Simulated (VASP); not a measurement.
```
CELL_PARAMETERS angstrom
      1.77914    -3.18525     0.00000
      1.77914     3.18525     0.00000
      0.00000     0.00000     5.65240
ATOMIC_POSITIONS crystal
  Gd 0.33333 0.66667 0.25000
  Gd 0.67868 0.34535 0.75000
```

Calculation: PBE GGA, VASP's PBE PAW potentials (set 64) (plane waves; VASP). Run with 400 eV cut-off, 11×11×6 Γ-centred mesh, first-order Methfessel-Paxton smearing of 0.10 eV, potentials Gd_3.

The 4f electrons are frozen in the core of the lanthanide potential, so 4f levels, which can set the real gap, and their magnetism are missing.

### Question
Which forces act on the atoms, in eV/Å?

### Answer

| atom | Fx | Fy | Fz |
|---|---|---|---|
| Gd1 | 0.039 | -0.040 | 0.000 |
| Gd2 | -0.039 | 0.040 | 0.000 |

### Question
Give the stress tensor in GPa (positive for a compressed cell).

### Answer

```
 2.10  -0.14   0.00
-0.14   0.08   0.00
 0.00   0.00   1.37
```
The pressure is its mean diagonal, 1.18 GPa.

The compound is Gd in the hcp structure. The cell was not relaxed at this level, atoms are displaced from their ideal sites.
